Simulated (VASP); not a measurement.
# NiBi (F-43m) in VASP: further runs

NiBi is run at these levels: PBEsol; tasks: single point.

Everything below comes from runs of VASP 6.6.1. Logs are shortened: lines on timing, memory, paths and dates and some standing lists are left out, and cuts for length are marked.

### 1 The cell of the first run

It takes space group F-43m (No. 216, cubic). Conventional cell: a = 5.437 Å, b = 5.437 Å, c = 5.437 Å, α = 90.00°, β = 90.00°, γ = 90.00°. Within 3.1 Å of Ni (site symmetry -43m) lie 4 Bi at 2.35 Å. Bi (site symmetry -43m) has 4 Ni at 2.35 Å within 3.1 Å.

### 2 Single point, PBEsol, collinear spin, ferromagnetic start

The input, INCAR:

```
SYSTEM = NiBi
ALGO     = Fast           ! electronic algorithm
EDIFF    = 1E-6           ! SCF threshold, eV
ENCUT    = 520            ! plane-wave cutoff, eV
GGA      = PS             ! functional
ISIF     = 2              ! what is computed and relaxed
ISMEAR   = 0              ! smearing method
ISPIN    = 2              ! spin polarisation
LASPH    = .True.         ! aspherical terms in the spheres
LCHARG   = .False.        ! write CHGCAR
LMAXMIX  = 4              ! l up to which the mixer works
LORBIT   = 11             ! projections on sites
LREAL    = .False.        ! projectors in reciprocal space
LWAVE    = .False.        ! write WAVECAR
MAGMOM   = 0.8 0          ! initial moments
NBANDS   = 24             ! bands
NELM     = 150            ! most SCF steps
PREC     = Accurate       ! precision mode
SIGMA    = 0.05           ! smearing width, eV
```

The input, KPOINTS:

```
k-points
0
Gamma
  10 10 10
  0 0 0
```

The input, POSCAR:

```
NiBi
1.0
    0.0000000000      2.7184831508      2.7184831508
    2.7184831508      0.0000000000      2.7184831508
    2.7184831508      2.7184831508      0.0000000000
Ni Bi
1 1
Direct
    0.0000000000      0.0000000000      0.0000000000
    0.2500000000      0.2500000000      0.2500000000
```

Potentials or basis: VASP PAW PBE potentials, release 64 (Ni, Bi_d).

Run with:

```
cat potpaw_PBE.64/Ni/POTCAR potpaw_PBE.64/Bi_d/POTCAR > POTCAR
mpirun -np 1 vasp_std > vasp.out
```

OUTCAR:

```text
SYSTEM = NiBi
   EDIFF = 1E-6
   ENCUT = 520
   GGA = PS
   ISIF = 2
   ISMEAR = 0
   ISPIN = 2
   LASPH = .True.
   LORBIT = 11
   LREAL = .False.
   NELM = 150
   PREC = Accurate

 ion  position               nearest neighbor table
   1  0.000  0.000  0.000-   2 2.35   2 2.35   2 2.35   2 2.35
   2  0.250  0.250  0.250-   1 2.35   1 2.35   1 2.35   1 2.35

  LATTYP: Found a face centered cubic cell.
 ALAT       =     5.4369663016

  Lattice vectors:

 A1 = (   0.0000000000,   2.7184831508,   2.7184831508)
 A2 = (   2.7184831508,   0.0000000000,   2.7184831508)
 A3 = (   2.7184831508,   2.7184831508,   0.0000000000)

Analysis of symmetry for initial positions (statically):
=====================================================================
 Subroutine PRICEL returns:
 Original cell was already a primitive cell.

 Routine SETGRP: Setting up the symmetry group for a
 face centered cubic supercell.

 Subroutine GETGRP returns: Found 24 space group operations
 (whereof 24 operations were pure point group operations)
 out of a pool of 48 trial point group operations.

The static configuration has the point symmetry T_d .

Analysis of symmetry for dynamics (positions and initial velocities):
=====================================================================
 Subroutine PRICEL returns:
 Original cell was already a primitive cell.

 Routine SETGRP: Setting up the symmetry group for a
 face centered cubic supercell.

 Subroutine GETGRP returns: Found 24 space group operations
 (whereof 24 operations were pure point group operations)
 out of a pool of 48 trial point group operations.

The dynamic configuration has the point symmetry T_d .

Analysis of structural, dynamic, and magnetic symmetry:
=====================================================================
 Subroutine PRICEL returns:
 Original cell was already a primitive cell.

 Routine SETGRP: Setting up the symmetry group for a
 face centered cubic supercell.

 Subroutine GETGRP returns: Found 24 space group operations
 (whereof 24 operations were pure point group operations)
 out of a pool of 48 trial point group operations.

The overall configuration has the point symmetry T_d .

 Subroutine INISYM returns: Found 24 space group operations
 (whereof 24 operations are pure point group operations),
 and found     1 'primitive' translations

----------------------------------------------------------------------------------------

                                     Primitive cell

  volume of cell :      40.1800

  direct lattice vectors                    reciprocal lattice vectors
     0.000000000  2.718483151  2.718483151    -0.183926099  0.183926099  0.183926099
     2.718483151  0.000000000  2.718483151     0.183926099 -0.183926099  0.183926099
     2.718483151  2.718483151  0.000000000     0.183926099  0.183926099 -0.183926099

  length of vectors
     3.844515741  3.844515741  3.844515741     0.318569348  0.318569348  0.318569348

  position of ions in fractional coordinates (direct lattice)
     0.000000000  0.000000000  0.000000000
     0.250000000  0.250000000  0.250000000

  ion indices of the primitive-cell ions
   primitive index   ion index
                 1           1
                 2           2

----------------------------------------------------------------------------------------

 KPOINTS: k-points

Automatic generation of k-mesh.
 Grid dimensions read from file:
 generate k-points for:   10   10   10

 Generating k-lattice:

  Cartesian coordinates                     Fractional coordinates (reciprocal lattice)
    -0.018392610  0.018392610  0.018392610     0.100000000  0.000000000  0.000000000
     0.018392610 -0.018392610  0.018392610     0.000000000  0.100000000  0.000000000
     0.018392610  0.018392610 -0.018392610     0.000000000  0.000000000  0.100000000

  Length of vectors
     0.031856935  0.031856935  0.031856935

  Shift w.r.t. Gamma in fractional coordinates (k-lattice)
     0.000000000  0.000000000  0.000000000

 Subroutine IBZKPT returns following result:
 ===========================================

 Found     47 irreducible k-points:

 Following reciprocal coordinates:
            Coordinates               Weight
  0.000000  0.000000  0.000000      1.000000
  0.100000  0.000000  0.000000      8.000000
  0.200000  0.000000  0.000000      8.000000
  0.300000  0.000000  0.000000      8.000000
  0.400000  0.000000  0.000000      8.000000
  0.500000  0.000000  0.000000      4.000000
[... 16 lines left out ...]
  0.300000  0.300000  0.000000      6.000000
  0.400000  0.300000  0.000000     24.000000
 [... further k-points ...]
   k-points           NKPTS =     47   k-points in BZ     NKDIM =     47   number of bands    NBANDS=     24
   number of dos      NEDOS =    301   number of ions     NIONS =      2
   total plane-waves  NPLWV =  27000
   dimension x,y,z NGX =    30 NGY =   30 NGZ =   30
   dimension x,y,z NGXF=    60 NGYF=   60 NGZF=   60
   ions per type =               1   1
   NGX,Y,Z   is equivalent  to a cutoff of  12.97, 12.97, 12.97 a.u.
   NGXF,Y,Z  is equivalent  to a cutoff of  25.95, 25.95, 25.95 a.u.
 SYSTEM =  NiBi
   PREC   = accura    normal or accurate (medium, high low for compatibility)
   ISTART =      0    job   : 0-new  1-cont  2-samecut
   ICHARG =      2    charge: 1-file 2-atom 10-const
   ISPIN  =      2    spin polarized calculation?
   LNONCOLLINEAR =      F non collinear calculations
   LSORBIT =      F    spin-orbit coupling
   LASPH  =      T    aspherical Exc in radial PAW
   ENCUT  =  520.0 eV  38.22 Ry    6.18 a.u.   7.15  7.15  7.15*2*pi/ulx,y,z
   NELM   =    150;   NELMIN=  2; NELMDL= -5     # of ELM steps
   EDIFF  = 0.1E-05   stopping-criterion for ELM
   LREAL  =      F    real-space projection
   EDIFFG = 0.1E-04   stopping-criterion for IOM
   NSW    =      0    number of steps for IOM
   IBRION =     -1    ionic relax: 0-MD 1-quasi-New 2-CG
   NFREE  =      0    steps in history (QN), initial steepest desc. (CG)
   ISIF   =      2    stress and relaxation
   ISYM   =      2    0-nonsym 1-usesym 2-fastsym
   POTIM  = 0.5000    time-step for ionic-motion
   TEBEG  =    0.0;   TEEND  =   0.0 temperature during run
   PSTRESS=    0.0 pullay stress
   NELECT =      25.0000    total number of electrons
   NUPDOWN=      -1.0000    fix difference up-down
   EMIN   =  10.00;   EMAX   =-10.00  energy-range for DOS
   EFERMI =   0.00;   METHOD = LEGACY
   ISMEAR =     0;   SIGMA  =   0.05  broadening in eV -4-tet -1-fermi 0-gaus
   EFERMI_NEDOS =   21; number of points for ismear=-14 and -15
   IALGO  =     68    algorithm
   IMIX   =      4    mixing-type and parameters
     AMIX     =   0.40;   BMIX     =  1.00
     AMIX_MAG =   1.60;   BMIX_MAG =  1.00
  volume/ion in A,a.u.               =      20.09       135.57
  Fermi-wavevector in a.u.,A,eV,Ry     =   1.397606  2.641093 26.576307  1.953303
  Thomas-Fermi vector in A             =   2.520846
   LORBIT       =     11    0 simple, 1 ext, 2 COOP (PROOUT), +10 PAW based schemes
   GGA     = PS    functional components
   LHFCALC =     F    Hartree Fock is set to
   AEXX    =    0.0000 exact exchange contribution
   IVDW    =     0    specifies the selected vdW correction
   LEPSILON=     F    determine dielectric tensor
   LRPA    =     F    only Hartree local field effects (RPA)
 spin polarized calculation
 RMM-DIIS sequential band-by-band and
 Gauss-broadening in eV      SIGMA  =   0.05
  energy-cutoff  :      520.00
  volume of cell :       40.18
 maximum number of plane-waves:      1106
 NGX is ok and might be reduce to    30
   NGX = 15   NGY = 15   NGZ = 15

 number of electron      24.9999983 magnetization      -0.0002650

 number of electron      24.9999983 magnetization       0.0000619

 Free energy of the ion-electron system (eV)
  ---------------------------------------------------
  ext. energy  EPLUGINS =         0.00000000
  ---------------------------------------------------
  free energy    TOTEN  =        -9.00827902 eV

  energy without entropy =       -9.00700589  energy(sigma->0) =       -9.00764245

 E-fermi :   8.2169     XC(G=0): -11.2345

 val. band max:        8.2099336781   @ k =  -0.4000   0.4000   0.0000
 cond. band min:       8.2627173011   @ k =  -0.4000   0.4000   0.2000
 fundamental gap:      0.0527836230
 Fermi energy:         8.2169488338

 spin component 1

 k-point     1 :       0.0000    0.0000    0.0000
  band No.  band energies     occupation
      1     -14.3782      1.00000
      2     -14.3782      1.00000
      3     -14.3782      1.00000
      4     -14.2697      1.00000
      5     -14.2697      1.00000
      6      -4.9930      1.00000
[... 16 lines left out ...]
     23      22.6088      0.00000
     24      22.6088      0.00000
[... 598 lines left out ...]
      2     -14.3285      1.00000
      3     -14.3262      1.00000
      4     -14.2911      1.00000
      5     -14.2355      1.00000
      6      -3.1873      1.00000
[... 16 lines left out ...]
     23      25.4077      0.00000
     24      26.5256      0.00000

 [... further k-points ...]

 spin component 2

 k-point     1 :       0.0000    0.0000    0.0000
  band No.  band energies     occupation
      1     -14.3782      1.00000
      2     -14.3782      1.00000
      3     -14.3782      1.00000
      4     -14.2697      1.00000
      5     -14.2697      1.00000
      6      -4.9930      1.00000
[... 16 lines left out ...]
     23      22.6089      0.00000
     24      22.6089      0.00000
[... 598 lines left out ...]
      2     -14.3285      1.00000
      3     -14.3262      1.00000
      4     -14.2911      1.00000
      5     -14.2355      1.00000
      6      -3.1873      1.00000
[... 16 lines left out ...]
     23      25.4077      0.00000
     24      26.5529      0.00000

 [... further k-points ...]

------------------------ aborting loop because EDIFF is reached ----------------------------------------

  FORCE on cell =-STRESS in cart. coord.  units (eV):
  Direction    XX          YY          ZZ          XY          YZ          ZX
  --------------------------------------------------------------------------------------
  -------------------------------------------------------------------------------------
  Total        5.6246142      5.6246142      5.6246142      0.0000000     -0.0000000     -0.0000000
  in kB      224.2814665    224.2814665    224.2814665      0.0000000     -0.0000000     -0.0000000
  external PRESSURE =     224.2814665 kB  Pullay stress =       0.0000000 kB

 VOLUME and BASIS-vectors are now :
 -----------------------------------------------------------------------------
  energy-cutoff  :      520.00
  volume of cell :       40.18
      direct lattice vectors                 reciprocal lattice vectors
     0.000000000  2.718483151  2.718483151    -0.183926099  0.183926099  0.183926099
     2.718483151  0.000000000  2.718483151     0.183926099 -0.183926099  0.183926099
     2.718483151  2.718483151  0.000000000     0.183926099  0.183926099 -0.183926099

 POSITION                                       TOTAL-FORCE (eV/Angst)
 -----------------------------------------------------------------------------------
      0.00000      0.00000      0.00000         0.000000      0.000000      0.000000
      1.35924      1.35924      1.35924        -0.000000     -0.000000     -0.000000
 -----------------------------------------------------------------------------------
    total drift:                                0.000001      0.000001      0.000001

  FREE ENERGIE OF THE ION-ELECTRON SYSTEM (eV)
  ---------------------------------------------------
  free  energy   TOTEN  =        -9.0082790157 eV

  energy  without entropy=       -9.0070058922  energy(sigma->0) =       -9.00764245

 total charge

# of ion       s       p       d       tot
------------------------------------------
    1        0.575   0.486   8.594   9.655
    2        1.461   1.663   9.999  13.123
--------------------------------------------------
tot          2.036   2.149  18.593  22.778

 magnetization (x)

# of ion       s       p       d       tot
------------------------------------------
    1       -0.000   0.000  -0.000  -0.000
    2        0.000  -0.000   0.000   0.000
--------------------------------------------------
tot          0.000  -0.000  -0.000  -0.000
```

Run time: 73 s. Hardware: 1 thread of AMD EPYC 9R14 (Zen 4), shared host; peak memory 0.2 GiB.

What came out:

```yaml
Free_energy: -9.0083 eV
Pressure: 22.4 GPa
Net_moment: 0.00 μB per cell
Valence_electrons_inside_the_program's_atomic_spheres: Ni 9.65; Bi 13.12
```

Levels at points of the mesh, in eV from the Fermi level:
Spin up:
```
           k point  band 10  band 11  band 12  band 13  band 14  band 15
(0.00, 0.00, 0.00)    -1.86    -1.86     4.73     4.73     4.73     5.44
(0.50, 0.00, 0.00)    -1.86    -1.86    -1.71     2.40     2.40     5.54
(0.50, 0.50, 0.00)    -2.10    -1.90    -1.42    -0.63    -0.63     4.11
```
Spin down:
| k point | band 8 | band 9 | band 10 | band 11 | band 12 | band 13 | band 14 | band 15 | band 16 | band 17 |
| --- | --- | --- | --- | --- | --- | --- | --- | --- | --- | --- |
| (0.00, 0.00, 0.00) | -3.06 | -3.06 | -1.86 | -1.86 | 4.73 | 4.73 | 4.73 | 5.44 | 7.36 | 7.36 |
| (0.50, 0.00, 0.00) | -2.88 | -2.88 | -1.86 | -1.86 | -1.71 | 2.40 | 2.40 | 5.54 | 7.98 | 7.98 |
| (0.50, 0.50, 0.00) | -2.33 | -2.33 | -2.10 | -1.90 | -1.42 | -0.63 | -0.63 | 4.11 | 4.94 | 15.36 |

Caveat: the PAW data sets were made with another functional, which shifts forces and pressure a little; spin-orbit coupling is left out, which moves the levels of the heavy elements.

(Part 1 of 2 ends here.)
